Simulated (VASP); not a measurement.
Output of a VASP run:

**OUTCAR**
```
 ion  position               nearest neighbor table
   1  0.000  0.000  0.000-   7 2.35   6 2.35   8 2.35   5 2.35
   2  0.750  0.250  0.500-   6 2.35   5 2.35   7 2.35   8 2.35
   3  0.500  0.500  0.000-   5 2.25   6 2.25   7 2.25   8 2.25
   4  0.250  0.750  0.500-   5 2.25   6 2.25   7 2.25   8 2.25
   5  0.875  0.860  0.485-   3 2.25   4 2.25   1 2.35   2 2.35
   6  0.140  0.625  0.015-   3 2.25   4 2.25   1 2.35   2 2.35
   7  0.375  0.390  0.515-   3 2.25   4 2.25   2 2.35   1 2.35
   8  0.610  0.125  0.985-   3 2.25   4 2.25   2 2.35   1 2.35
  LATTYP: Found a body centered tetragonal cell.
 ALAT       =     5.3612439020
 C/A-ratio  =     1.9454339278
 Subroutine PRICEL returns:
 Original cell was already a primitive cell.
 Subroutine GETGRP returns: Found  8 space group operations
The static configuration has the point symmetry S_4 .
 The point group associated with its full space group is D_2d.
The dynamic configuration has the point symmetry S_4 .
 Subroutine INISYM returns: Found  8 space group operations
 Subroutine IBZKPT returns following result:
 Found     40 irreducible k-points:

 Following reciprocal coordinates:
            Coordinates               Weight
  0.000000  0.000000  0.000000      1.000000
  0.142857  0.000000  0.000000      8.000000
  0.285714  0.000000  0.000000      8.000000
  0.428571  0.000000 -0.000000      8.000000
  0.142857  0.142857  0.000000      8.000000
  0.285714  0.142857  0.000000     16.000000
  0.428571  0.142857 -0.000000     16.000000
 -0.428571  0.142857  0.000000     16.000000
 -0.285714  0.142857 -0.000000     16.000000
 -0.142857  0.142857  0.000000      4.000000
  0.285714  0.285714  0.000000      8.000000
  0.428571  0.285714 -0.000000     16.000000
 -0.428571  0.285714  0.000000     16.000000
 -0.285714  0.285714  0.000000      4.000000
  0.428571  0.428571 -0.000000      8.000000
 -0.428571  0.428571  0.000000      4.000000
  0.142857  0.142857  0.142857      8.000000
  0.285714  0.142857  0.142857     16.000000
 -0.142857  0.142857  0.142857      4.000000
  0.285714  0.285714  0.142857      8.000000
  0.428571  0.285714  0.142857      8.000000
 -0.285714  0.285714  0.142857      8.000000
 -0.142857  0.285714  0.142857      8.000000
 -0.428571  0.428571  0.142857      8.000000
 -0.285714  0.428571  0.142857     16.000000
 -0.142857  0.428571  0.142857      8.000000
 -0.428571 -0.428571  0.142857      8.000000
 -0.285714 -0.428571  0.142857     16.000000
 -0.142857 -0.428571  0.142857      8.000000
 -0.285714 -0.285714  0.142857      8.000000
 -0.142857 -0.285714  0.142857      8.000000
 -0.142857 -0.142857  0.142857      2.000000
 -0.285714  0.285714  0.285714      4.000000
 -0.428571  0.428571  0.285714      8.000000
 -0.285714  0.428571  0.285714      8.000000
 -0.428571 -0.428571  0.285714      8.000000
 -0.285714 -0.428571  0.285714      8.000000
 -0.285714 -0.285714  0.285714      2.000000
 -0.428571  0.428571  0.428571      4.000000
 -0.428571 -0.428571  0.428571      2.000000
   k-points           NKPTS =     40   k-points in BZ     NKDIM =     40   number of bands    NBANDS=     31
   number of dos      NEDOS =    601   number of ions     NIONS =      8
   total plane-waves  NPLWV =  74088
   dimension x,y,z NGX =    42 NGY =   42 NGZ =   42
   dimension x,y,z NGXF=    84 NGYF=   84 NGZF=   84
   ions per type =               2   2   4
   PREC   = accura    normal or accurate (medium, high low for compatibility)
   ISTART =      0    job   : 0-new  1-cont  2-samecut
   ICHARG =      2    charge: 1-file 2-atom 10-const
   ISPIN  =      1    spin polarized calculation?
   LNONCOLLINEAR =      F non collinear calculations
   LSORBIT =      F    spin-orbit coupling
   INIWAV =      1    electr: 0-lowe 1-rand  2-diag
   ENCUT  =  400.0 eV  29.40 Ry    5.42 a.u.  10.51 10.51 10.51*2*pi/ulx,y,z
   NELM   =    100;   NELMIN=  2; NELMDL= -5     # of ELM steps
   EDIFF  = 0.1E-06   stopping-criterion for ELM
...
```

OSZICAR:
```
       N       E                     dE             d eps       ncg     rms          rms(c)
DAV:   1     0.282973405562E+03    0.28297E+03   -0.19846E+04  2480   0.143E+03
DAV:   2    -0.126848681491E+02   -0.29566E+03   -0.28843E+03  2648   0.324E+02
DAV:   3    -0.408740802538E+02   -0.28189E+02   -0.27937E+02  2964   0.105E+02
DAV:   4    -0.416635269891E+02   -0.78945E+00   -0.78644E+00  2971   0.180E+01
DAV:   5    -0.416832187412E+02   -0.19692E-01   -0.19684E-01  3113   0.282E+00    0.120E+01
DAV:   6    -0.403137944582E+02    0.13694E+01   -0.45027E+00  3330   0.599E+01    0.815E+00
DAV:   7    -0.402621570342E+02    0.51637E-01   -0.31557E+00  2816   0.119E+01    0.379E+00
DAV:   8    -0.402403502717E+02    0.21807E-01   -0.85211E-02  3659   0.277E+00    0.146E+00
DAV:   9    -0.402349199885E+02    0.54303E-02   -0.35934E-02  3248   0.304E+00    0.189E-01
DAV:  10    -0.402344137292E+02    0.50626E-03   -0.40827E-03  3909   0.101E+00    0.138E-01
DAV:  11    -0.402345017675E+02   -0.88038E-04   -0.75081E-04  3374   0.185E-01    0.669E-02
DAV:  12    -0.402345269597E+02   -0.25192E-04   -0.62398E-05  2977   0.472E-02    0.273E-02
DAV:  13    -0.402345321376E+02   -0.51779E-05   -0.72005E-05  4052   0.955E-02    0.148E-02
DAV:  14    -0.402345282682E+02    0.38694E-05   -0.15918E-05  3895   0.569E-02    0.979E-03
DAV:  15    -0.402345279714E+02    0.29680E-06   -0.28684E-06  3925   0.137E-02    0.342E-03
DAV:  16    -0.402345279821E+02   -0.10692E-07   -0.40103E-07  2877   0.696E-03
   1 F= -.40234528E+02 E0= -.40234528E+02  d E =0.000000E+00
```

File OUTCAR:
```
------------------------ aborting loop because EDIFF is reached ----------------------------------------
  FORCE on cell =-STRESS in cart. coord.  units (eV):
  Direction    XX          YY          ZZ          XY          YZ          ZX
  --------------------------------------------------------------------------------------
  Total       -0.1586348     -0.1586348      0.0217014      0.0000000      0.0000000      0.0000000
  in kB       -1.6956098     -1.6956098      0.2319606      0.0000000      0.0000000      0.0000000
  external PRESSURE =      -1.0530863 kB  Pullay stress =       0.0000000 kB
  volume of cell :      149.89
      direct lattice vectors                 reciprocal lattice vectors
    -2.680621951  2.680621951  5.214972891     0.000000000  0.186523877  0.095877775
     2.680621951 -2.680621951  5.214972891     0.186523877  0.000000000  0.095877775
     2.680621951  2.680621951 -5.214972891     0.186523877  0.186523877  0.000000000
 POSITION                                       TOTAL-FORCE (eV/Angst)
 -----------------------------------------------------------------------------------
      0.00000      0.00000      0.00000        -0.000000      0.000000      0.000000
     -0.00000      2.68062      2.60749        -0.000000      0.000000     -0.000000
      0.00000      0.00000      5.21497        -0.000000      0.000000     -0.000000
      2.68062     -0.00000      2.60749        -0.000000      0.000000     -0.000000
      1.25967      1.34031      6.51872         0.011569      0.000000     -0.000000
      1.34031     -1.25967      3.91123        -0.000000     -0.011569      0.000000
      1.42095      1.34031      1.30374        -0.011569      0.000000      0.000000
      1.34031      3.94029     -1.30374        -0.000000      0.011569     -0.000000
 -----------------------------------------------------------------------------------
    total drift:                                0.000011      0.000011      0.000001
  FREE ENERGIE OF THE ION-ELECTRON SYSTEM (eV)
  ---------------------------------------------------
  free  energy   TOTEN  =       -40.2345279821 eV

  energy  without entropy=      -40.2345279821  energy(sigma->0) =      -40.23452798

 total charge

# of ion       s       p       d       tot
------------------------------------------
    1        0.587   0.575   9.747  10.909
    2        0.587   0.575   9.747  10.909
    3        0.737   0.880   0.000   1.617
    4        0.737   0.880   0.000   1.617
    5        1.017   1.529   0.000   2.546
    6        1.017   1.529   0.000   2.546
    7        1.017   1.529   0.000   2.546
    8        1.017   1.529   0.000   2.546
--------------------------------------------------
tot          6.716   9.025  19.494  35.235
```
(Selected blocks of OUTCAR.)

POSCAR:
```
ZnSiP2
1
   -2.6806219510     2.6806219510     5.2149728911
    2.6806219510    -2.6806219510     5.2149728911
    2.6806219510     2.6806219510    -5.2149728911
Zn Si P
2 2 4
Direct
  1.0000000000   1.0000000000   1.0000000000
  0.7500000000   0.2500000000   0.5000000000
  0.5000000000   0.5000000000   1.0000000000
  0.2500000000   0.7500000000   0.5000000000
  0.8750000000   0.8599581875   0.4849581875
  0.1400418125   0.6250000000   0.0150418125
  0.3750000000   0.3900418125   0.5150418125
  0.6099581875   0.1250000000   0.9849581875
```

Q: Reconstruct the remaining input files.

A: One answer among several that fit: the input of the run itself, PBEsol GGA, plane waves, VASP's PBE PAW potentials (set 64).

File KPOINTS:
```
Automatic mesh
0
Gamma
7 7 7
0 0 0
```

### INCAR
```
LORBIT  =  11   # lm-projected
LREAL  =  .FALSE.   # projection in real space or not
LEFG  =  .TRUE.
SYSTEM  =  ZnSiP2
LCHARG  =  .TRUE.
ISMEAR  =  -5   # tetrahedra, Bloechl
GGA  =  PS   # PBEsol
LMAXMIX  =  4
LWAVE  =  .FALSE.
ISIF  =  2   # forces and stress, cell fixed
NEDOS  =  601   # DOS grid
ENCUT  =  400   # plane-wave cut-off (eV)
PREC  =  Accurate
ALGO  =  Normal   # blocked Davidson
EDIFF  =  1E-7   # SCF stop (eV)
LASPH  =  .TRUE.
NELM  =  100   # most electronic steps
```

POTCAR, in this order: Zn Si P (PBE.64 set). Program: vasp_std.

The compound is ZnSiP2 in the chalcopyrite structure. It was relaxed first.
